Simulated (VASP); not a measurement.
Here is the system:

```
CELL_PARAMETERS angstrom
     -2.31465     2.31465     8.08766
      2.31465    -2.31465     8.08766
      2.31465     2.31465    -8.08766
ATOMIC_POSITIONS crystal
  Ca 0.50000 0.00000 0.50000
  Ca 0.00000 0.50000 0.50000
  Ca 0.33320 0.33320 0.00000
  Ca 0.66680 0.66680 0.00000
  O  0.50000 0.50000 0.00000
  Sb 0.13870 0.13870 0.00000
  Sb 0.86130 0.86130 0.00000
```

Method: LDA (Ceperley-Alder, Perdew-Zunger), VASP's LDA PAW potentials (set 64) (plane waves; VASP 6.6.1). Numerical set-up: 400 eV cut-off, 4×4×4 Γ-centred mesh, Fermi-Dirac smearing of 0.10 eV, potentials Ca_sv O Sb.

At this cut-off the stress carries a Pulay error, which pulls relaxed volumes low.

### Question
Give the stress tensor in GPa (positive for a compressed cell).

### Answer

```
-2.21   0.00   0.00
 0.00  -2.21   0.00
 0.00   0.00  -2.57
```
The pressure is its mean diagonal, -2.33 GPa.

The structure comes from a measured Ca4Sb2O entry of the Crystallography Open Database, whose conditions weren't checked. The cell was not relaxed at this level. The k-mesh is coarse (spacing up to 0.48 per Å, 2π included), so the numbers may not be converged in it.
